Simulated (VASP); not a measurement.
Level of theory: RPBE GGA, VASP's PBE PAW potentials (set 64) (plane waves; VASP).

A VASP calculation is set up with these files.

### KPOINTS
```
K-points
0
gamma
1 1 1
```

INCAR:
```
SYSTEM = Mn atom
PREC = Normal
ENCUT = 520
EDIFF = 1E-6
NELM = 200
ALGO = All
LREAL = .FALSE.
LASPH = .TRUE.
ISMEAR = 0
SIGMA = 0.01
GGA = RP
LMAXMIX = 4
ISPIN = 2
MAGMOM = 5
LORBIT = 10
LWAVE = .FALSE.
LCHARG = .FALSE.
ISYM = 0
NUPDOWN = 5
```

File POSCAR:
```
Mn atom
1.0
 12.0000000000   0.0000000000   0.0000000000
  0.0000000000  12.5000000000   0.0000000000
  0.0000000000   0.0000000000  13.0000000000
Mn
1
direct
  0.0000000000   0.0000000000   0.0000000000
```

POTCAR, in this order: Mn_pv (PBE.64 set). Program: vasp_gam. Read from the step before: WAVECAR.

Output

### OSZICAR
```
       N       E                     dE             d eps       ncg     rms           ort
SDA:   1    -0.527971719166E+01   -0.52797E+01    0.00000E+00    13   0.123E-01   0.000E+00
CGA:   2    -0.528199227468E+01   -0.22751E-02   -0.22743E-02    13   0.917E-02  -0.505E-04
CGA:   3    -0.528319629904E+01   -0.12040E-02   -0.12064E-02    13   0.229E-02   0.465E-04
CGA:   4    -0.528348661050E+01   -0.29031E-03   -0.29187E-03    13   0.616E-03   0.256E-04
CGA:   5    -0.528359843828E+01   -0.11183E-03   -0.11188E-03    13   0.315E-03   0.929E-05
CGA:   6    -0.528365881845E+01   -0.60380E-04   -0.60376E-04    13   0.136E-03   0.116E-05
CGA:   7    -0.528368689595E+01   -0.28077E-04   -0.28149E-04    13   0.674E-04  -0.341E-05
CGA:   8    -0.528370151858E+01   -0.14623E-04   -0.14769E-04    13   0.283E-04  -0.388E-05
CGA:   9    -0.528370738747E+01   -0.58689E-05   -0.59278E-05    13   0.113E-04  -0.187E-05
CGA:  10    -0.528370989823E+01   -0.25108E-05   -0.25123E-05    13   0.460E-05  -0.357E-07
CGA:  11    -0.528371090056E+01   -0.10023E-05   -0.99325E-06    13   0.135E-05   0.507E-06
CGA:  12    -0.528371124743E+01   -0.34688E-06   -0.33936E-06    13   0.588E-06   0.287E-06
   1 F= -.52837112E+01 E0= -.52837112E+01  d E =-.890670E-12  mag=     5.0000
```

OUTCAR:
```
------------------------ aborting loop because EDIFF is reached ----------------------------------------
  FORCE on cell =-STRESS in cart. coord.  units (eV):
  Direction    XX          YY          ZZ          XY          YZ          ZX
  --------------------------------------------------------------------------------------
  Total       -0.0118790     -0.0073748     -0.0105641      0.0000000      0.0000000     -0.0000000
  in kB       -0.0097601     -0.0060594     -0.0086798      0.0000000      0.0000000     -0.0000000
  external PRESSURE =      -0.0081664 kB  Pullay stress =       0.0000000 kB
  volume of cell :     1950.00
      direct lattice vectors                 reciprocal lattice vectors
    12.000000000  0.000000000  0.000000000     0.083333333  0.000000000  0.000000000
     0.000000000 12.500000000  0.000000000     0.000000000  0.080000000  0.000000000
     0.000000000  0.000000000 13.000000000     0.000000000  0.000000000  0.076923077
 POSITION                                       TOTAL-FORCE (eV/Angst)
 -----------------------------------------------------------------------------------
      0.00000      0.00000      0.00000        -0.000000      0.000000      0.000000
 -----------------------------------------------------------------------------------
    total drift:                               -0.000000      0.000000      0.000000
  FREE ENERGIE OF THE ION-ELECTRON SYSTEM (eV)
  ---------------------------------------------------
  free  energy   TOTEN  =        -5.2837112474 eV

  energy  without entropy=       -5.2837112474  energy(sigma->0) =       -5.28371125

 total charge

# of ion       s       p       d       tot
------------------------------------------
    1        0.534   5.970   4.646  11.151

 magnetization (x)

# of ion       s       p       d       tot
------------------------------------------
    1        0.058  -0.000   4.646   4.704
```
(Selected blocks of OUTCAR.)

### OUTCAR
```
 val. band max:       -4.2869141551   @ k =   0.0000   0.0000   0.0000

 cond. band min:      -3.5761198127   @ k =   0.0000   0.0000   0.0000


 Fermi energy:        -5.2717953800

 spin component 1

 k-point     1 :       0.0000    0.0000    0.0000
  band No.  band energies     occupation
      1     -56.0705      1.00000
      2     -56.0705      1.00000
      3     -56.0704      1.00000
      4      -8.0784      1.00000
      5      -8.0784      1.00000
      6      -8.0784      1.00000
      7      -8.0783      1.00000
      8      -8.0782      1.00000
      9      -5.3189      1.00000
     10      -1.4003      0.00000
     11      -1.3978      0.00000
     12      -1.3939      0.00000
     13      -0.1752      0.00000

 Fermi energy:        -4.0933343342

 spin component 2

 k-point     1 :       0.0000    0.0000    0.0000
  band No.  band energies     occupation
      1     -50.9948      1.00000
      2     -50.9948      1.00000
      3     -50.9948      1.00000
      4      -4.2869      1.00000
      5      -3.5761      0.00000
      6      -3.5761      0.00000
      7      -3.5761      0.00000
      8      -3.5761      0.00000
      9      -3.5760      0.00000
     10      -1.0659      0.00000
     11      -1.0605      0.00000
     12      -1.0530      0.00000
     13      -0.2299      0.00000
```

The levels show the high-spin 3d5 4s2 configuration, the atom's known ground state.

The cell is a free atom in a box.
